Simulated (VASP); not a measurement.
A convergence study with VASP on Li (bcc): one setting is varied, all else stays as given below, so the limit is that of these other settings. Each run relaxes cell and ions from the cell shown.

```
CELL_PARAMETERS angstrom
     -1.74500     1.74500     1.74500
      1.74500    -1.74500     1.74500
      1.74500     1.74500    -1.74500
ATOMIC_POSITIONS crystal
  Li 0.00000 0.00000 0.00000
```

The numbers are results of PBE GGA, VASP's PBE PAW potentials (set 64) (plane waves; VASP), not measurements. The tightest run used: 700 eV cut-off, 19×19×19 Γ-centred mesh, first-order Methfessel-Paxton smearing of 0.10 eV, potentials Li_sv.

```tsv
setting	relaxed volume (Å³/atom)	E (eV/atom)	irreducible k-points
2×2×2 mesh	19.993	-1.2404	3
3×3×3 mesh	19.178	-2.0731	4
4×4×4 mesh	20.991	-1.7603	8
5×5×5 mesh	19.981	-1.9015	10
6×6×6 mesh	20.221	-1.8646	16
```

**Question.** These are the cheaper rows. Estimate the results at 19×19×19 mesh, and how far the last row shown lies from them.

**Answer.** 
```
quantity                  tightest run  last row shown is off by
------------------------  ------------  ------------------------
relaxed volume (Å³/atom)        20.011                     0.210
E (eV/atom)                    -1.9050                    0.0403
```

The compound is Li in the bcc structure.
